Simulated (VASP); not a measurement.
ZnO (wurtzite): the LDA highest Γ mode (no LO-TO splitting) against the volume, LDA's own equilibrium is at 11.424 Å³/atom. From 10.396 to 11.424 the cells are the equilibrium one scaled evenly, with the same c/a and fractional coordinates; at 10.053, 11.767 and 12.109 shape and ions have relaxed away from it. VASP (PAW), 520 eV cut-off, 13×13×7 Γ-centred mesh, Gaussian smearing of 0.010 eV, potentials Zn O.  Fit ln ω as a straight line in ln V.

```tsv
V (Å³/atom)	ln(ω/cm⁻¹)
10.053	6.5044
10.396	6.4507
10.739	6.4054
11.081	6.3618
11.424	6.3200
11.767	6.2779
```

### Question
Fit the rows as the text says and predict the value at 12.109.

### Answer
The slope is -1.42, a mode Grüneisen parameter of 1.42. The line misses the rows by up to 0.0032, most at 10.053, where c/a and the ions' positions differ from those of the next rows, so misfits of this size say little about true curvature. It gives 6.2361 at 12.109. The run gave 6.2373, +0.0012 from the line.

Left out are failed runs and those whose mesh is unfit for this quantity.

The compound is ZnO in the wurtzite structure.
